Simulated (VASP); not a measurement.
Calculation: PBEsol GGA, VASP's PBE PAW potentials (set 64) (plane waves; VASP).

VASP input:

### KPOINTS
```
K-points
0
gamma
 8 8 8
```

**INCAR**
```
SYSTEM = PbS
PREC = Accurate
ENCUT = 500
EDIFF = 1E-6
NELM = 100
ALGO = Normal
LREAL = .FALSE.
LASPH = .TRUE.
ISMEAR = 0
SIGMA = 0.05
GGA = PS
LMAXMIX = 4
LWAVE = .FALSE.
LCHARG = .FALSE.
IBRION = 2
ISIF = 3
NSW = 40
EDIFFG = -0.02
PSTRESS = 200
```

**POSCAR**
```
PbS
1
    0.0000000000     2.7473084984     2.7473084984
    2.7473084984     0.0000000000     2.7473084984
    2.7473084984     2.7473084984    -0.0000000000
Pb S
1 1
Direct
  1.0000000000   1.0000000000   1.0000000000
  0.5000000000   0.5000000000   0.5000000000
```

POTCAR, in this order: Pb_d S (PBE.64 set). Program: vasp_std.

**Question.** Estimate the energy per atom (σ→0), without the PV term.

**Answer.** 
The energy per atom (σ→0) is -4.472 eV/atom.

OSZICAR:
```
...
DAV:   6    -0.895399096425E+01    0.27953E+00   -0.71125E-01  1280   0.936E+00    0.508E+00
DAV:   7    -0.894439474377E+01    0.95962E-02   -0.12797E-01  1008   0.253E+00    0.193E+00
DAV:   8    -0.894329875495E+01    0.10960E-02   -0.12601E-02  1036   0.153E+00    0.314E-01
DAV:   9    -0.894326448975E+01    0.34265E-04   -0.88286E-04  1084   0.359E-01    0.129E-01
DAV:  10    -0.894327988939E+01   -0.15400E-04   -0.14494E-04   998   0.140E-01    0.206E-02
DAV:  11    -0.894328152273E+01   -0.16333E-05   -0.34429E-05  1248   0.786E-02    0.255E-02
DAV:  12    -0.894328148025E+01    0.42481E-07   -0.22707E-06   898   0.129E-02
   1 F= -.37663586E+01 E0= -.37663586E+01  d E =-.376636E+01
```

The structure was generated: PbS was put into the rock salt type (Fm-3m), its phase at ambient pressure (galena). Under 20 GPa, real PbS takes other structures. It was relaxed first under an external pressure of 20 GPa. F and E0 in the last line of OSZICAR include the PV term, so they are enthalpies of the cell.
